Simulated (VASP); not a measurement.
Write the native input for VASP 6.6.1 that does the following.

| Property | Result |
| --- | --- |
| Task | single point |
| Functional | PBEsol |
| Potentials or basis | VASP PAW PBE potentials, release 64 (Lu, Se) |
| Cutoff | 520 eV |
| k mesh | 16 × 16 × 16 |
| Occupations | gaussian, width 0.15 eV |
| Spin | no spin polarisation |
| Dipole correction | no |
| Further INCAR settings | ALGO = Normal; EDIFF = 1e-07; NBANDS = 22 |

The structure of LuSe lies in POSCAR:

```
LuSe
1.0
    0.0000000000      2.8002550788      2.8002550788
    2.8002550788      0.0000000000      2.8002550788
    2.8002550788      2.8002550788      0.0000000000
Lu Se
1 1
Direct
    0.5000000000      0.5000000000      0.5000000000
    0.0000000000      0.0000000000      0.0000000000
```

The cell comes from a database or a generator and needn't be the stable form of this composition.

The cell isn't the ideal one: volume 21.958 Å^3 an atom, c/a of the conventional cell 1.0000.

One way to write it, as run:

INCAR

```
SYSTEM = LuSe
  PREC = Accurate
  ENCUT = 520
  EDIFF = 1E-7
  ISMEAR = 0
  SIGMA = 0.15
  LREAL = .False.
  LASPH = .True.
  NELM = 60
  ALGO = Normal
  ISIF = 2
  LWAVE = .False.
  LCHARG = .True.
  GGA = PS
  LELF = .True.
  LVHAR = .True.
  NBANDS = 22
```

KPOINTS

```
regular mesh
0
Gamma
  16 16 16
  0 0 0
```

Potentials or basis: VASP PAW PBE potentials, release 64 (Lu, Se).

Run with:

```sh
$ cat potpaw_PBE.64/Lu/POTCAR potpaw_PBE.64/Se/POTCAR > POTCAR
$ mpirun -np 1 vasp_std > vasp.out
```

Results of the run:

```json
{"Pressure": "-1.9 GPa", "Band gap on the k mesh": "none (metal or under the smearing width)"}
```

Caveat: the PAW data sets were made with another functional, which shifts forces and pressure a little.

Wall time 2.2 min on 1 thread of Intel(R) Xeon(R) Platinum 8259CL CPU @ 2.50GHz (Skylake/Cascade Lake), with other jobs on the host, peak memory 0.3 GiB.
